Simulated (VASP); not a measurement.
# SrZn2Ge2 with PBEsol: from relaxation to properties, part 2 of 3

Wanted: the relaxed cell of SrZn2Ge2 and its properties. The start is a computed cell from the Materials Project.

VASP 6.6.1; PBEsol; plane waves and PAW (Sr_sv, Zn, Ge_d).

So far. Step 2 (Relaxing cell and atoms (PBEsol)): It ends with a largest force of 0.007 eV/Å and a pressure of 0.02 GPa. Step 3 (Second relaxation): It ends with forces under 0.001 eV/Å and a pressure of -0.06 GPa. The volume moved by only 0.04 %, so the volume is settled. The relaxed cell has a = 4.337, c = 10.509 Å (conventional setting).

### Step 4. Density, ELF and potential (PBEsol)

The relaxed cell gets a fresh self-consistent run, on a basis set for its own volume, to fix the density and to check the remaining stress.

INCAR

```
SYSTEM = SrZn2Ge2
PREC = Accurate
ENCUT = 410
EDIFF = 1E-06
NELM = 100
ISMEAR = 1
SIGMA = 0.2
LREAL = .FALSE.
ALGO = Normal
GGA = PS
NBANDS = 38
LORBIT = 11
LWAVE = .FALSE.
LCHARG = .TRUE.
ISIF = 2
LELF = .TRUE.
LVHAR = .TRUE.
```

POSCAR

```
SrZn2Ge2
1.0
   -4.3369515855      0.0000000000      0.0000000000
    0.0000000000      4.3369515855      0.0000000000
    2.1684757928     -2.1684757928     -5.2547025923
Sr Zn Ge
1 2 2
Direct
    0.0000000000      0.0000000000      0.0000000000
    0.2500000000      0.7500000000      0.5000000000
    0.7500000000      0.2500000000      0.5000000000
    0.3800780957      0.3800780957      0.7601561915
    0.6199219043      0.6199219043      0.2398438085
```

KPOINTS

```
Automatic mesh
0
Gamma
7 7 7
0 0 0
```

PAW data sets: Sr_sv, Zn and Ge_d (PBE family, release 64).

Command:

```console
$ mpirun -np 4 vasp_std
```

The log of the run:

```text
[banner, memory and clock lines left out]
running    4 mpi-ranks, on    1 nodes
 distrk:  each k-point on    4 cores,    1 groups
 distr:  one band on    1 cores,    4 groups

 POSCAR found type information on POSCAR SrZnGe
 POSCAR found :  3 types and       5 ions
 [... a notice as in an earlier step ...]

 LDA part: xc-table for (Slater+PW92), standard interpolation
|                                                                             |
|           W    W    AA    RRRRR   N    N  II  N    N   GGGG   !!!           |
|           W    W   A  A   R    R  NN   N  II  NN   N  G    G  !!!           |
|           W    W  A    A  R    R  N N  N  II  N N  N  G       !!!           |
|           W WW W  AAAAAA  RRRRR   N  N N  II  N  N N  G  GGG   !            |
|           WW  WW  A    A  R   R   N   NN  II  N   NN  G    G                |
|           W    W  A    A  R    R  N    N  II  N    N   GGGG   !!!           |
|                                                                             |
|     The number of bands has been changed from the values supplied in        |
|     The orbitals not found in the WAVECAR file will be initialized with     |
|     random numbers, which is usually adequate. For correlated               |
|     calculations, however, you should redo the groundstate calculation.     |
|     I found NBANDS = 38. Now, NBANDS = 40.                                  |
|                                                                             |

 POSCAR, INCAR and KPOINTS ok, starting setup
 FFT: planning ... GRIDC
 FFT: planning ... GRID_SOFT
 FFT: planning ... GRID
 WAVECAR not read
 entering main loop
       N       E                     dE             d eps       ncg     rms          rms(c)
DAV:   1     0.523512416706E+03    0.52351E+03   -0.25730E+04  3808   0.300E+03
DAV:   2     0.675756466828E+02   -0.45594E+03   -0.43620E+03  3200   0.730E+02
DAV:   3    -0.134376916112E+02   -0.81013E+02   -0.80050E+02  3576   0.188E+02
DAV:   4    -0.176252903556E+02   -0.41876E+01   -0.41711E+01  4160   0.472E+01
DAV:   5    -0.177813990675E+02   -0.15611E+00   -0.15606E+00  4680   0.839E+00    0.194E+01
DAV:   6    -0.169186994249E+02    0.86270E+00   -0.41100E+00  4360   0.295E+01    0.109E+01
DAV:   7    -0.168619504053E+02    0.56749E-01   -0.97580E-01  4040   0.991E+00    0.396E+00
DAV:   8    -0.168498393491E+02    0.12111E-01   -0.91325E-02  4512   0.307E+00    0.685E-01
DAV:   9    -0.168486395895E+02    0.11998E-02   -0.11371E-02  4504   0.638E-01    0.172E-01
DAV:  10    -0.168485698191E+02    0.69770E-04   -0.14039E-03  4192   0.267E-01    0.734E-02
DAV:  11    -0.168485797275E+02   -0.99085E-05   -0.19099E-04  4248   0.107E-01    0.177E-02
DAV:  12    -0.168485822185E+02   -0.24910E-05   -0.18677E-05  3704   0.371E-02    0.810E-03
DAV:  13    -0.168485827382E+02   -0.51965E-06   -0.34298E-06  3544   0.185E-02
   1 F= -.16848583E+02 E0= -.16849462E+02  d E =0.263911E-02
```

It took 23 s on 4 MPI ranks of AMD EPYC 9R45, shared host; peak memory 0.6 GiB; 84 s of CPU time.

Parts of OUTCAR (step 4):

```text
  LATTYP: Found a body centered tetragonal cell.
 ALAT       =     4.3369515855
 C/A-ratio  =     2.4232240036

The static configuration has the point symmetry D_4h.

 Found     40 irreducible k-points:

   k-points           NKPTS =     40   k-points in BZ     NKDIM =     40   number of bands    NBANDS=     40

   NELECT =      62.0000    total number of electrons

 E-fermi :   4.7109

 k-point     1 :       0.0000    0.0000    0.0000
  band No.  band energies     occupation
    ...
     29       2.2370      2.00000
     30       4.2710      2.00797
     31       4.2983      2.01299
     32       4.2983      2.01299
     33       4.6180      1.69962
     34       6.1839     -0.00000
     35       6.9162     -0.00000
     36       8.3309     -0.00000
     37       9.3601      0.00000
     38      10.2333      0.00000
    ...

 k-point     2 :       0.1429    0.0000   -0.0000
  band No.  band energies     occupation
    ...
     27      -0.4721      2.00000
     28       1.3996      2.00000
     29       2.4065      2.00000
     30       3.2093      2.00000
     31       4.1025      2.00015
     32       4.8760      0.00745
     33       5.6411     -0.00000
     34       6.4398     -0.00000
     35       7.9046     -0.00000
     36       8.7559      0.00000
    ...

  Total       -0.0049314     -0.0049314      0.0175854      0.0000000      0.0000000     -0.0000000
  in kB       -0.0799397     -0.0799397      0.2850664      0.0000000      0.0000000     -0.0000000
  external PRESSURE =       0.0417290 kB  Pullay stress =       0.0000000 kB

  energy-cutoff  :      410.00
  volume of cell :       98.84
      direct lattice vectors                 reciprocal lattice vectors
    -4.336951585  0.000000000  0.000000000    -0.230576704  0.000000000 -0.095152864
     0.000000000  4.336951585  0.000000000     0.000000000  0.230576704 -0.095152864
     2.168475793 -2.168475793 -5.254702592     0.000000000  0.000000000 -0.190305728

 POSITION                                       TOTAL-FORCE (eV/Angst)
 -----------------------------------------------------------------------------------
      0.00000      0.00000      0.00000        -0.000000      0.000000      0.000000
      0.00000      2.16848     -2.62735        -0.000000      0.000000      0.000000
     -2.16848     -0.00000     -2.62735        -0.000000      0.000000      0.000000
      0.00000     -0.00000     -3.99439         0.000000     -0.000000     -0.000149
     -2.16848      2.16848     -1.26031        -0.000000      0.000000      0.000149
 -----------------------------------------------------------------------------------
    total drift:                               -0.000000      0.000000      0.000000

  FREE ENERGIE OF THE ION-ELECTRON SYSTEM (eV)
  ---------------------------------------------------
  free  energy   TOTEN  =       -16.8485827382 eV

  energy  without entropy=      -16.8512218440  energy(sigma->0) =      -16.84946244

 total charge
# of ion       s       p       d       tot
------------------------------------------
    1        2.009   5.733   0.259   8.000
    2        0.603   0.477   9.728  10.808
    3        0.603   0.477   9.728  10.808
    4        1.132   1.263  10.008  12.402
    5        1.132   1.263  10.008  12.402
--------------------------------------------------
tot          5.479   9.211  39.731  54.421

[... 3 parts as in an earlier step ...]

[... 7 further parts left out ...]
```

This step gave:

```
SCF cycles : 13
bands      : 40
pressure   : 0.004173 GPa
```

Valence electrons inside each PAW sphere by angular momentum. Sphere charges, by row:

```tsv
atom	s (e)	p (e)	d (e)	tot (e)
Sr1	2.009	5.733	0.259	8
Zn2	0.603	0.477	9.728	10.81
Zn3	0.603	0.477	9.728	10.81
Ge4	1.132	1.263	10.01	12.4
Ge5	1.132	1.263	10.01	12.4
```

ELF in the ac plane of the conventional cell at fractional y = 0.000, with atoms of Sr and Zn and Ge within 0.2 Å of it. It is the smooth field of the valence electrons, not physical close to the nuclei.

Ten even steps from '0' (0.01) to '9' (0.81), each cell a mean:
```
89961001003898
99730122101489
43101333321023
00012332332100
11122211122211
33322100012333
45542100023454
45664322235654
22566433457642
22566543466642
55565322245555
77653210124667
66654211135666
34566432356553
22567544467641
23666432346652
45653211124655
44432100012444
22222100022222
00122222222210
00012333332000
76311233310147
99841011102699
78972000004997
```
Columns run along a (4.3 Å), rows up along c (10.5 Å), edges of the conventional cell, whose origin can differ from the input's. Atoms in or near the plane, at fractional coordinates: Sr at (0.00, 0.00), Zn at (0.50, 0.25), Zn at (0.50, 0.75), Ge at (0.00, 0.62), Ge at (0.00, 0.38).

Electrostatic potential energy in the ac plane of the conventional cell at fractional y = 0.000, with atoms of Sr and Zn and Ge within 0.2 Å of it. With pseudopotentials it is smooth inside the atoms' cores, unlike the true potential.

Values in eV, 24 rows by 14 columns, each cell a mean:
```
-27 -23 -16 -10  -4   0   2   2   1  -1  -6 -13 -19 -25
-17 -15 -11  -5  -1   1   2   2   2   0  -3  -8 -13 -16
 -7  -6  -3  -1   0   1   1   1   1   1   0  -2  -5  -7
 -1   0   0   0   0  -2  -5  -5  -4  -1   0   0   0  -1
  1   1   1   0  -5 -10 -11 -10 -11  -8  -2   0   1   1
  1   1   0  -2  -9 -11  -9  -8  -9 -11  -6   0   1   1
 -7  -4  -2  -3  -9 -11  -9  -9 -10 -11  -5  -2  -3  -6
-39 -31 -15  -4  -4  -8 -10 -10 -10  -6  -3  -7 -23 -36
-50 -48 -31  -9  -1   0  -1  -2  -1  -1  -3 -18 -41 -50
-50 -47 -30  -8   0   2   2   2   2   1  -2 -17 -40 -50
-34 -26 -12  -2   1   2   2   2   2   2   0  -5 -19 -31
 -7  -4  -1   1   2   2   2   2   2   2   1   0  -3  -6
-14 -10  -3   0   2   2   2   2   2   2   1  -1  -6 -12
-44 -37 -20  -4   1   2   2   2   2   2  -1 -10 -28 -42
-50 -49 -33 -10   0   1   1   1   1   1  -3 -20 -43 -50
-49 -44 -26  -7  -2  -3  -5  -5  -4  -2  -3 -15 -36 -48
-26 -19  -8  -3  -6 -11 -11 -11 -11  -9  -4  -4 -13 -23
 -2  -1  -1  -3  -9 -11  -9  -8  -9 -11  -6  -1  -1  -2
  1   1   1  -2  -8 -11  -9  -9 -10 -11  -5   0   1   1
  1   1   1   0  -3  -8 -10 -10 -10  -5  -1   1   1   1
 -3  -2  -1   0   0   0  -1  -2  -1   0   0   0  -1  -2
-11  -9  -6  -3   0   1   2   2   2   1  -1  -4  -8 -10
-21 -18 -13  -7  -2   1   2   2   1   0  -4 -10 -16 -20
-30 -25 -18 -11  -4   0   2   2   1  -2  -7 -14 -21 -28
```
Columns run along a (4.3 Å; values clipped at the 3rd and 97th percentile), rows up along c (10.5 Å), edges of the conventional cell, whose origin can differ from the input's. Atoms in or near the plane, at fractional coordinates: Sr at (0.00, 0.00), Zn at (0.50, 0.25), Zn at (0.50, 0.75), Ge at (0.00, 0.62), Ge at (0.00, 0.38).

Valence density in the ac plane of the conventional cell at fractional y = 0.000, with atoms of Sr and Zn and Ge within 0.2 Å of it. It is the smooth field of the valence electrons, not physical close to the nuclei.

Ten steps, logarithmic in the rise over the least value, from '0' (0 e/Å³) to '9' (16 e/Å³), each cell a mean:
```
66420000001356
54310000000234
11000000000011
00000122110000
00001467531000
00113799852100
22113689742112
65322245322246
98521111112379
98521000011369
64210000001235
22110000000122
32210000000123
76321000001257
98521100112379
97522122212368
43222467532234
11113799852111
00012689741100
00001245321000
00000111100000
32100000000122
55320000001245
66530000001456
```
Columns run along a (4.3 Å), rows up along c (10.5 Å), edges of the conventional cell, whose origin can differ from the input's. Atoms in or near the plane, at fractional coordinates: Sr at (0.00, 0.00), Zn at (0.50, 0.25), Zn at (0.50, 0.75), Ge at (0.00, 0.62), Ge at (0.00, 0.38).

In this run the pressure is 0.00 GPa, small enough to go on.

### Step 5. Band structure (PBEsol)

The mesh alone shows little of the dispersion and can miss band extrema, so KPOINTS_OPT adds a path through the symmetry points after the self-consistent cycle.

INCAR

```
SYSTEM = SrZn2Ge2
PREC = Accurate
ENCUT = 410
EDIFF = 1E-06
NELM = 100
ISMEAR = 1
SIGMA = 0.2
LREAL = .FALSE.
ALGO = Normal
GGA = PS
NBANDS = 47
LORBIT = 11
LWAVE = .FALSE.
LCHARG = .FALSE.
KPAR = 4
```

POSCAR is that of step 4.

KPOINTS is that of step 4.

KPOINTS_OPT

```
Line mode
16
Line-mode
Reciprocal
  0.00000000   0.00000000   0.00000000 GAMMA
 -0.50000000   0.50000000   0.00000000 X

 -0.50000000   0.50000000   0.00000000 X
 -0.41485035   0.58514965  -0.08514965 Y

 -0.41485035   0.58514965  -0.08514965 Y
  0.00000000   0.58514965  -0.29257483 S

  0.00000000   0.58514965  -0.29257483 S
  0.00000000   0.00000000   0.00000000 GAMMA

  0.00000000   0.00000000   0.00000000 GAMMA
  0.00000000   0.00000000   0.50000000 Z

  0.00000000   0.00000000   0.50000000 Z
  0.00000000   0.41485035   0.29257483 S1

  0.00000000   0.41485035   0.29257483 S1
  0.00000000   0.50000000   0.00000000 N

  0.00000000   0.50000000   0.00000000 N
 -0.50000000   0.50000000   0.25000000 P

 -0.50000000   0.50000000   0.25000000 P
 -0.41485035   0.41485035   0.50000000 Y1

 -0.41485035   0.41485035   0.50000000 Y1
  0.00000000   0.00000000   0.50000000 Z

 -0.50000000   0.50000000   0.00000000 X
 -0.50000000   0.50000000   0.25000000 P
```

Command:

```console
$ mpirun -np 4 vasp_std
```

The log of the run:

```text
[... set-up lines as in an earlier step ...]
 entering main loop
       N       E                     dE             d eps       ncg     rms          rms(c)
DAV:   1     0.546465003990E+03    0.54647E+03   -0.24023E+04  4732   0.257E+03
DAV:   2     0.771617518985E+02   -0.46930E+03   -0.43730E+03  3760   0.685E+02
DAV:   3    -0.129308246794E+02   -0.90093E+02   -0.88445E+02  4071   0.170E+02
DAV:   4    -0.176130751108E+02   -0.46823E+01   -0.46612E+01  4680   0.433E+01
DAV:   5    -0.177817067529E+02   -0.16863E+00   -0.16840E+00  5360   0.774E+00    0.194E+01
DAV:   6    -0.169356454226E+02    0.84606E+00   -0.30910E+00  5026   0.251E+01    0.109E+01
DAV:   7    -0.168633658910E+02    0.72280E-01   -0.71799E-01  4797   0.858E+00    0.405E+00
DAV:   8    -0.168489531299E+02    0.14413E-01   -0.94308E-02  5393   0.286E+00    0.583E-01
DAV:   9    -0.168486395864E+02    0.31354E-03   -0.12755E-02  4861   0.589E-01    0.177E-01
DAV:  10    -0.168485682395E+02    0.71347E-04   -0.94264E-04  5234   0.213E-01    0.672E-02
DAV:  11    -0.168485792371E+02   -0.10998E-04   -0.13788E-04  4652   0.830E-02    0.199E-02
DAV:  12    -0.168485827963E+02   -0.35592E-05   -0.14517E-05  4281   0.304E-02    0.623E-03
DAV:  13    -0.168485827156E+02    0.80685E-07   -0.22683E-06  3776   0.163E-02
   1 F= -.16848583E+02 E0= -.16849462E+02  d E =0.263932E-02
 Start KPOINTS_OPT (optional k-point list driver)
k-point batch [1-40\176]
       N       E                     dE             ncg
DAV:   1    -0.175876064341E+04   -0.59853E+05     4677
DAV:   2    -0.203704690899E+05   -0.18612E+05     3760
DAV:   3    -0.239404107763E+05   -0.35699E+04     4126
DAV:   4    -0.241198421780E+05   -0.17943E+03     4792
DAV:   5    -0.241259650078E+05   -0.61228E+01     5347
DAV:   6    -0.241260642969E+05   -0.99289E-01     4749
DAV:   7    -0.241260685890E+05   -0.42921E-02     5262
DAV:   8    -0.241260686219E+05   -0.32882E-04     4247
DAV:   9    -0.241260686224E+05   -0.53666E-06     2754
[...]
k-point batch [161-176\176]
       N       E                     dE             ncg
DAV:   1     0.340215735930E+05   -0.29874E+05     1864
DAV:   2     0.265345944014E+05   -0.74870E+04     1504
DAV:   3     0.251349341383E+05   -0.13997E+04     1705
DAV:   4     0.250679943237E+05   -0.66940E+02     1968
DAV:   5     0.250660266304E+05   -0.19677E+01     2116
DAV:   6     0.250659902655E+05   -0.36365E-01     1886
DAV:   7     0.250659884892E+05   -0.17763E-02     2135
DAV:   8     0.250659884769E+05   -0.12272E-04     1731
DAV:   9     0.250659884767E+05   -0.22830E-06     1216
```

The job ended after 81 s (4 MPI ranks; peak memory 1.2 GiB).

From OUTCAR (step 5):

```text
   k-points           NKPTS =     40   k-points in BZ     NKDIM =     40   number of bands    NBANDS=     47

   NELECT =      62.0000    total number of electrons

 E-fermi :   4.7109

 k-point     1 :       0.0000    0.0000    0.0000
  band No.  band energies     occupation
    ...
     29       2.2370      2.00000
     30       4.2710      2.00797
     31       4.2983      2.01298
     32       4.2983      2.01299
     33       4.6180      1.69963
     34       6.1839     -0.00000
     35       6.9162     -0.00000
     36       8.3309     -0.00000
     37       9.3601      0.00000
     38      10.2333      0.00000
    ...

  Total       -0.0091592     -0.0091592      0.0133898      0.0000000      0.0000000     -0.0000000
  in kB       -0.1484742     -0.1484742      0.2170538      0.0000000      0.0000000     -0.0000000
  external PRESSURE =      -0.0266315 kB  Pullay stress =       0.0000000 kB

 POSITION                                       TOTAL-FORCE (eV/Angst)
 -----------------------------------------------------------------------------------
      0.00000      0.00000      0.00000         0.000000     -0.000000      0.000000
      0.00000      2.16848     -2.62735         0.000000     -0.000000      0.000000
     -2.16848     -0.00000     -2.62735        -0.000000      0.000000     -0.000000
      0.00000     -0.00000     -3.99439         0.000000     -0.000000     -0.000144
     -2.16848      2.16848     -1.26031        -0.000000      0.000000      0.000144
 -----------------------------------------------------------------------------------
    total drift:                               -0.000000      0.000000      0.000000

  FREE ENERGIE OF THE ION-ELECTRON SYSTEM (eV)
  ---------------------------------------------------
  free  energy   TOTEN  =       -16.8485827156 eV

  energy  without entropy=      -16.8512220312  energy(sigma->0) =      -16.84946249

[... 9 parts as in an earlier step ...]

[... 7 further parts left out ...]
```

Spin-orbit coupling is off here; it would split degenerate levels. The cell is typed on its shortest vectors, so the axes of tensors and the coordinates of k-points follow the printed cell and not the standard setting.

This step gave:

```yaml
bands: 47
pressure: -0.002663 GPa
```

Electronic bands along the path, in eV, zero at the Fermi level; # counts the bands kept:

```tsv
point	#13	#14	#15	#16	#17	#18	#19	#20
Γ	-2.47	-2.47	-0.44	-0.41	-0.41	-0.09	1.47	2.21
0.53 of the way	-4.60	-2.50	-2.45	-2.35	1.94	2.54	2.92	3.31
X	-5.26	-3.94	-2.91	-2.16	0.48	2.14	2.14	4.72
0.47 of the way	-5.10	-3.96	-2.90	-2.13	0.47	2.14	2.19	4.67
Y	-4.65	-4.05	-2.83	-2.03	0.46	2.13	2.31	4.52
0.47 of the way	-3.40	-3.38	-2.44	-1.50	0.94	1.68	2.15	3.46
S	-2.92	-2.16	-2.13	0.25	0.65	1.42	1.77	2.32
0.47 of the way	-3.96	-2.73	-1.58	-1.31	0.82	1.51	3.42	3.56
Γ	-2.47	-2.47	-0.44	-0.41	-0.41	-0.09	1.47	2.21
0.47 of the way	-2.60	-2.60	-1.16	0.12	0.12	0.48	1.20	2.99
Z	-2.71	-1.49	-1.17	0.10	0.12	0.96	0.96	3.46
0.47 of the way	-2.56	-1.26	-1.11	-0.48	1.04	1.29	1.55	1.98
S1	-2.92	-2.16	-2.13	0.25	0.65	1.42	1.77	2.32
0.53 of the way	-3.97	-2.00	-1.56	-0.09	0.73	0.90	1.40	2.26
N	-4.68	-1.94	-1.06	-0.23	0.12	0.94	1.49	2.10
0.47 of the way	-4.55	-2.93	-2.41	-1.86	0.27	2.62	2.97	3.22
P	-5.31	-3.72	-2.57	-2.57	-0.36	3.23	3.23	3.97
0.47 of the way	-5.15	-3.83	-2.80	-2.28	-0.02	2.49	3.02	4.03
Y1	-4.65	-4.05	-2.83	-2.03	0.46	2.13	2.31	4.52
0.53 of the way	-4.03	-1.52	-1.45	-0.56	1.18	1.26	1.44	2.43
Z	-2.71	-1.49	-1.17	0.10	0.12	0.96	0.96	3.46
jump to X	-5.26	-3.94	-2.91	-2.16	0.48	2.14	2.14	4.72
0.53 of the way	-5.28	-3.82	-2.80	-2.31	-0.05	2.49	3.01	4.13
P	-5.31	-3.72	-2.57	-2.57	-0.36	3.23	3.23	3.97
```

Of the projections kept (Sr, Zn, Ge), the largest for each band there; the rest of the weight can lie on other orbitals:

```tsv
point	#13	#14	#15	#16	#17	#18	#19	#20
Γ	Ge 0.48	Ge 0.48	Zn 0.93	Ge 0.79	Ge 0.79	Sr 0.59	Zn 0.44	Ge 0.63
X	Zn 0.75	Ge 0.66	Ge 0.61	Ge 0.50	Ge 0.60	Zn 0.46	Ge 0.48	Sr 0.65
Y	Zn 0.63	Ge 0.63	Ge 0.65	Ge 0.50	Ge 0.58	Zn 0.45	Ge 0.47	Sr 0.81
S	Ge 0.55	Ge 0.70	Ge 0.61	Ge 0.60	Zn 0.65	Zn 0.44	Sr 0.44	Ge 0.73
Γ	Ge 0.48	Ge 0.48	Zn 0.93	Ge 0.79	Ge 0.79	Sr 0.59	Zn 0.44	Ge 0.63
Z	Ge 0.58	Zn 0.76	Ge 0.76	Ge 0.70	Zn 0.41	Ge 0.63	Ge 0.63	Zn 0.52
```

There is no gap at this level.

(Part 2 of 3 ends here.)

[Lines on the potential files, build, host, timing and source positions are cut from VASP's logs without a mark.]

[Logs are printed without paths, hosts, clocks, repeated set-up lines and the standing remarks that a program may print on its own settings, such as how far it seeks lower states.]

[Hosts, paths, dates, database ids (printed as entryN), source tags and the programs' standing remarks are cut or masked in the printed files.]

[A measured line is paired with the nearest computed mode of its activity, which favours agreement.]

[In band tables of VASP the shares of atoms and orbitals are scaled to a sum of 1 inside the atoms' spheres.]
